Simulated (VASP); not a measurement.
Level of theory: PBEsol GGA, VASP's PBE PAW potentials (set 64) (plane waves; VASP).

The input files of a VASP run:

### INCAR
```
! general
SYSTEM  = VN
PREC    = Accurate
ENCUT   = 520
LREAL   = .False.
LASPH   = .True.

! electronic loop
EDIFF   = 1E-6
NELM    = 100
ALGO    = Normal
LMAXMIX = 4

! smearing
ISMEAR  = 1
SIGMA   = 0.1

! functional
GGA     = PS

! ions
IBRION  = 2
NSW     = 60
ISIF    = 3
EDIFFG  = -0.01

! output
LWAVE   = .False.
LCHARG  = .False.
```

File KPOINTS:
```
Automatic
0
Gamma
 14 14 14
```

### POSCAR
```
VN
1
   -0.0000000000     2.0376655762     2.0376655762
    2.0376655762    -0.0000000000     2.0376655762
    2.0376655762     2.0376655762     0.0000000000
V N
1 1
Direct
  0.5000000000   0.5000000000   0.5000000000
  0.0000000000   1.0000000000   0.0000000000
```

POTCAR, in this order: V_sv N (PBE.64 set). Program: vasp_std.

The resulting files:

OSZICAR:
```
       N       E                     dE             d eps       ncg     rms          rms(c)
DAV:   1     0.162545305231E+03    0.16255E+03   -0.11363E+04  2712   0.161E+03
DAV:   2    -0.181770332149E+02   -0.18072E+03   -0.17536E+03  2884   0.447E+02
DAV:   3    -0.256435241096E+02   -0.74665E+01   -0.73665E+01  3048   0.932E+01
DAV:   4    -0.257480543673E+02   -0.10453E+00   -0.10392E+00  3069   0.106E+01
DAV:   5    -0.257492424661E+02   -0.11881E-02   -0.11879E-02  2999   0.103E+00    0.329E+01
DAV:   6    -0.215855058755E+02    0.41637E+01   -0.30918E+01  3419   0.736E+01    0.942E+00
DAV:   7    -0.207016685138E+02    0.88384E+00   -0.72899E+00  3156   0.351E+01    0.105E+01
DAV:   8    -0.206182169749E+02    0.83452E-01   -0.10271E+00  2875   0.156E+01    0.272E+00
DAV:   9    -0.205592036485E+02    0.59013E-01   -0.15483E-01  3114   0.612E+00    0.353E-01
DAV:  10    -0.205590866788E+02    0.11697E-03   -0.83457E-03  2799   0.110E+00    0.271E-01
DAV:  11    -0.205588869791E+02    0.19970E-03   -0.50599E-04  2794   0.331E-01    0.418E-02
DAV:  12    -0.205588890657E+02   -0.20866E-05   -0.22482E-05  2774   0.514E-02    0.258E-02
DAV:  13    -0.205588874276E+02    0.16381E-05   -0.40992E-06  2371   0.279E-02    0.308E-03
DAV:  14    -0.205588873829E+02    0.44652E-07   -0.12929E-07  1367   0.445E-03
   1 F= -.20558887E+02 E0= -.20558939E+02  d E =-.205589E+02
```

**OUTCAR**
```
------------------------ aborting loop because EDIFF is reached ----------------------------------------
  FORCE on cell =-STRESS in cart. coord.  units (eV):
  Direction    XX          YY          ZZ          XY          YZ          ZX
  --------------------------------------------------------------------------------------
  Total        0.0178099      0.0178099      0.0178099      0.0000000      0.0000000      0.0000000
  in kB        1.6863291      1.6863291      1.6863291      0.0000000      0.0000000      0.0000000
  external PRESSURE =       1.6863291 kB  Pullay stress =       0.0000000 kB
  volume of cell :       16.92
      direct lattice vectors                 reciprocal lattice vectors
     0.000000000  2.037665576  2.037665576    -0.245378832  0.245378832  0.245378832
     2.037665576  0.000000000  2.037665576     0.245378832 -0.245378832  0.245378832
     2.037665576  2.037665576  0.000000000     0.245378832  0.245378832 -0.245378832
  FREE ENERGIE OF THE ION-ELECTRON SYSTEM (eV)
  ---------------------------------------------------
  free  energy   TOTEN  =       -20.5588873829 eV

  energy  without entropy=      -20.5590435750  energy(sigma->0) =      -20.55893945

 reached required accuracy - stopping structural energy minimisation
```
(Selected blocks of OUTCAR.)

The structure comes from a measured VN entry (Fm-3m) of the Crystallography Open Database, whose conditions weren't checked. It was relaxed first. The start is the result of an earlier pass. The run is not spin-polarised, so no magnetic state was tried. VASP warned that the highest band is occupied, so more bands are needed.
